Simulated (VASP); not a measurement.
# Al2W (P1) in VASP: single point with r2SCAN

Aim: the single point of Al2W with r2SCAN.

All numbers are computed with VASP 6.6.1; they aren't measurements. Logs are shortened: lines on timing, memory, paths and dates and some standing lists are left out, and cuts for length are marked.

## Step 1: The cell of the first run

The typed cell holds 9 atoms: a = 4.642 Å, b = 4.722 Å, c = 6.733 Å, α = 90.83°, β = 88.10°, γ = 118.56°.

## Step 2: Single point, r2SCAN

Contents of POSCAR:

```
Al2W
1.0
    4.6412960000      0.0362090000      0.0786970000
   -2.2892900000      4.1294180000     -0.0351670000
    0.1096220000      0.0067270000      6.7316100000
W Al
3 6
Direct
    0.5611560000      0.5039860000      0.1427290000
    0.0262040000      0.5190690000      0.8108620000
    0.5018960000      0.9942440000      0.4976130000
    0.8347570000      0.1538130000      0.1524720000
    0.6484190000      0.7828770000      0.8368460000
    0.8125030000      0.6523960000      0.4871550000
    0.2354610000      0.8411420000      0.1549710000
    0.2431560000      0.0977160000      0.8378780000
    0.1643250000      0.2873220000      0.5188410000
```

Contents of INCAR.step1:

```
SYSTEM = Al2W
PREC = Accurate
ENCUT = 550
ISMEAR = -1
SIGMA = 0.0282
LREAL = .FALSE.
LASPH = .TRUE.
NELM = 120
NBANDS = 40
GGA = PE
ALGO = Normal
EDIFF = 1E-5
LWAVE = .TRUE.
LCHARG = .FALSE.
GGA_COMPAT = .FALSE.
```

Contents of INCAR.step2:

```
SYSTEM = Al2W
PREC = Accurate
ENCUT = 550
EDIFF = 1E-6
ISMEAR = -1
SIGMA = 0.0282
LREAL = .FALSE.
LASPH = .TRUE.
NELM = 120
ALGO = Normal
ISIF = 2
LWAVE = .FALSE.
LCHARG = .TRUE.
METAGGA = R2SCAN
LMIXTAU = .TRUE.
LELF = .TRUE.
LVHAR = .TRUE.
NBANDS = 40
ISTART = 1
GGA_COMPAT = .FALSE.
```

Contents of KPOINTS:

```
Automatic mesh
0
Gamma
  5 4 3
  0.5 0.5 0.5
```

Potentials or basis: VASP PAW PBE potentials, release 64 (W_sv, Al).

Launch:

```
> cat potpaw_PBE.64/W_sv/POTCAR potpaw_PBE.64/Al/POTCAR > POTCAR
> cp INCAR.step1 INCAR
> mpirun -np 1 vasp_std > vasp.out
> cp INCAR.step2 INCAR
> mpirun -np 1 vasp_std > vasp.out
```

OUTCAR:

```text
SYSTEM = Al2W
   PREC = Accurate
   ENCUT = 550
   EDIFF = 1E-6
   ISMEAR = -1
   LREAL = .FALSE.
   LASPH = .TRUE.
   NELM = 120
   ISIF = 2
   METAGGA = R2SCAN
   ISTART = 1

 ion  position               nearest neighbor table
   1  0.561  0.504  0.143-   5 2.38   4 2.52   6 2.57   7 2.67   4 2.70   8 2.73   7 2.75   7 2.75
                             4 2.96   9 2.97   2 3.03   3 3.33   3 3.40   2 3.42
   2  0.026  0.519  0.811-   8 2.42   9 2.45   5 2.55   5 2.59   6 2.63   8 2.64   7 2.69   4 2.75
                             1 3.03   5 3.06   3 3.07   8 3.20   3 3.31   1 3.42
   3  0.502  0.994  0.498-   9 2.54   7 2.58   6 2.63   4 2.66   8 2.70   9 2.71   6 2.73   5 2.74
                             6 2.82   9 2.94   2 3.07   2 3.31   1 3.33   1 3.40
   4  0.835  0.154  0.152-   7 2.45   1 2.52   5 2.63   3 2.66   1 2.70   2 2.75   9 2.85   7 2.87
                             7 2.88   8 2.89   1 2.96   6 3.26   6 3.27
   5  0.648  0.783  0.837-   1 2.38   8 2.43   2 2.55   2 2.59   6 2.61   4 2.63   3 2.74   8 2.86
                             8 2.90   7 2.92   2 3.06   9 3.20   9 3.22
   6  0.813  0.652  0.487-   1 2.57   5 2.61   3 2.63   2 2.63   9 2.65   9 2.66   3 2.73   7 2.78
                             3 2.82   9 2.90   8 3.18   4 3.26   4 3.27
   7  0.235  0.841  0.155-   4 2.45   8 2.46   3 2.58   1 2.67   2 2.69   1 2.75   1 2.75   6 2.78
                             4 2.87   4 2.88   5 2.92   9 3.32
   8  0.243  0.098  0.838-   2 2.42   5 2.43   9 2.44   7 2.46   2 2.64   3 2.70   1 2.73   5 2.86
                             4 2.89   5 2.90   6 3.18   2 3.20
   9  0.164  0.287  0.519-   8 2.44   2 2.45   3 2.54   6 2.65   6 2.66   3 2.71   4 2.85   6 2.90
                             3 2.94   1 2.97   5 3.20   5 3.22   7 3.32

  LATTYP: Found a triclinic cell.
 ALAT       =     4.6421043578
 B/A-ratio  =     1.0171402418
 C/A-ratio  =     1.4503133409
 COS(alpha) =     0.0144676816
 COS(beta)  =     0.0332380703
 COS(gamma) =     0.4780675063

  Lattice vectors:

 A1 = (  -4.6412960000,  -0.0362090000,  -0.0786970000)
 A2 = (  -2.2892900000,   4.1294180000,  -0.0351670000)
 A3 = (  -0.1096220000,  -0.0067270000,  -6.7316100000)

Analysis of symmetry for initial positions (statically):
=====================================================================
 Subroutine PRICEL returns:
 Original cell was already a primitive cell.

 Routine SETGRP: Setting up the symmetry group for a
 triclinic supercell.

 Subroutine GETGRP returns: Found  1 space group operations
 (whereof  1 operations were pure point group operations)
 out of a pool of  2 trial point group operations.

The static configuration has the point symmetry C_1 .

Analysis of symmetry for dynamics (positions and initial velocities):
[... 137 lines left out ...]
   NUPDOWN=      -1.0000    fix difference up-down
   EMIN   =  10.00;   EMAX   =-10.00  energy-range for DOS
   EFERMI =   0.00;   METHOD = LEGACY
   ISMEAR =    -1;   SIGMA  =   0.03  broadening in eV -4-tet -1-fermi 0-gaus
   EFERMI_NEDOS =   21; number of points for ismear=-14 and -15
   IALGO  =     38    algorithm
   IMIX   =      4    mixing-type and parameters
     AMIX     =   0.40;   BMIX     =  1.00
     AMIX_MAG =   1.60;   BMIX_MAG =  1.00
  volume/ion in A,a.u.               =      14.39        97.13
  Fermi-wavevector in a.u.,A,eV,Ry     =   1.266655  2.393630 21.829378  1.604414
  Thomas-Fermi vector in A             =   2.399844
   LORBIT       =      0    0 simple, 1 ext, 2 COOP (PROOUT), +10 PAW based schemes
   METAGGA = R2SCAN    functional components
   LHFCALC =     F    Hartree Fock is set to
   AEXX    =    0.0000 exact exchange contribution
   IVDW    =     0    specifies the selected vdW correction
   LEPSILON=     F    determine dielectric tensor
   LRPA    =     F    only Hartree local field effects (RPA)
 non-spin polarized calculation
  energy-cutoff  :      550.00
  volume of cell :      129.54
 maximum number of plane-waves:      3812
   NGX = 17   NGY = 19   NGZ = 25

 number of electron      60.0000000 magnetization

 Free energy of the ion-electron system (eV)
  ---------------------------------------------------
  ext. energy  EPLUGINS =         0.00000000
  ---------------------------------------------------
  free energy    TOTEN  =      -192.41272389 eV

  energy without entropy =     -192.40065607  energy(sigma->0) =     -192.40668998

 E-fermi :   9.5209     XC(G=0): -12.8084

 val. band max:        9.5164819610   @ k =  -0.3000   0.3750   0.1667
 cond. band min:       9.5375126428   @ k =  -0.3000   0.3750   0.5000
 fundamental gap:      0.0210306817
 Fermi energy:         9.5208727093

 k-point     1 :       0.1000    0.1250    0.1667
  band No.  band energies     occupation
      1     -65.5180      2.00000
      2     -65.5039      2.00000
      3     -65.4120      2.00000
      4     -29.2903      2.00000
      5     -29.2540      2.00000
      6     -29.1917      2.00000
[... 1021 lines left out ...]
     39      14.5942      0.00000
     40      14.9686      0.00000

 [... further k-points ...]

------------------------ aborting loop because EDIFF is reached ----------------------------------------

  FORCE on cell =-STRESS in cart. coord.  units (eV):
  Direction    XX          YY          ZZ          XY          YZ          ZX
  --------------------------------------------------------------------------------------
  -------------------------------------------------------------------------------------
  Total       17.6460026     11.5721176      9.4721758     -3.3040803      0.5091915      1.8570576
  in kB      218.2507990    143.1272544    117.1545752    -40.8658089      6.2978256     22.9686181
  external PRESSURE =     159.5108762 kB  Pullay stress =       0.0000000 kB

 VOLUME and BASIS-vectors are now :
 -----------------------------------------------------------------------------
  energy-cutoff  :      550.00
  volume of cell :      129.54
      direct lattice vectors                 reciprocal lattice vectors
     4.641296000  0.036209000  0.078697000     0.214590460  0.118935095 -0.003613387
    -2.289290000  4.129418000 -0.035167000    -0.001877544  0.241122201 -0.000210382
     0.109622000  0.006727000  6.731610000    -0.002518514 -0.000130770  0.148594016

 POSITION                                       TOTAL-FORCE (eV/Angst)
 -----------------------------------------------------------------------------------
      1.46637      2.10245      0.98723        -1.294414     -1.503114      1.784861
     -0.97779      2.14986      5.44221        -1.591169     -2.494331      1.704706
      0.10788      4.12717      3.35427         0.620506     -0.746576      0.643417
      3.53895      0.66641      1.08667         2.354288      0.772827      0.281241
      1.30901      3.26193      5.65682        -1.526122      1.233637     -2.297781
      2.33095      2.72671      3.32034         1.125326     -0.207467     -0.255123
     -0.81579      3.48300      1.03215        -1.110084     -1.085517      0.689070
      0.99671      0.41795      5.65597         1.844159      3.048092      0.306659
      0.16179      1.19591      3.49546        -0.422490      0.982448     -2.857050
 -----------------------------------------------------------------------------------
    total drift:                                0.000661      0.000397     -0.000435

  FREE ENERGIE OF THE ION-ELECTRON SYSTEM (eV)
  ---------------------------------------------------
  free  energy   TOTEN  =      -192.4127238867 eV

  energy  without entropy=     -192.4006560667  energy(sigma->0) =     -192.40668998
```

OUTCAR.step1:

```text
SYSTEM = Al2W
   PREC = Accurate
   ENCUT = 550
   ISMEAR = -1
   LREAL = .FALSE.
   LASPH = .TRUE.
   NELM = 120
[... 1292 lines left out ...]
     -0.81579      3.48300      1.03215        -1.122749     -1.059567      0.660741
      0.99671      0.41795      5.65597         1.809758      2.971490      0.304338
      0.16179      1.19591      3.49546        -0.423545      0.968535     -2.816224
 -----------------------------------------------------------------------------------
    total drift:                                0.001400     -0.000123     -0.001822

  FREE ENERGIE OF THE ION-ELECTRON SYSTEM (eV)
  ---------------------------------------------------
  free  energy   TOTEN  =       -59.0495954206 eV

  energy  without entropy=      -59.0365287774  energy(sigma->0) =      -59.04306210
```

Run time: 18 min. Hardware: 1 thread of Oxide Virtual Turin-like, shared host; peak memory 0.31 GiB.

Results:

```yaml
Free_energy: -192.4127 eV
Pressure: 16.0 GPa
Largest_force: 3.576 eV/Å
Band_gap_on_the_k_mesh: zero (bands 30 and 31 overlap by 0.24 eV)
```

Forces in eV/Å, atoms in the order of the input:
```
W   -1.294 -1.503  1.785
W   -1.591 -2.494  1.705
W    0.621 -0.747  0.643
Al   2.354  0.773  0.281
Al  -1.526  1.234 -2.298
Al   1.125 -0.207 -0.255
Al  -1.110 -1.086  0.689
Al   1.844  3.048  0.307
Al  -0.422  0.982 -2.857
```

Caveat: the stress differs along the axes, from 12 to 22 GPa; the PAW data sets were made with another functional, which shifts forces and pressure a little; spin-orbit coupling is left out, which moves the levels of the heavy elements.

The gap in the log of VASP goes by the Fermi energy; the results here count the filled bands.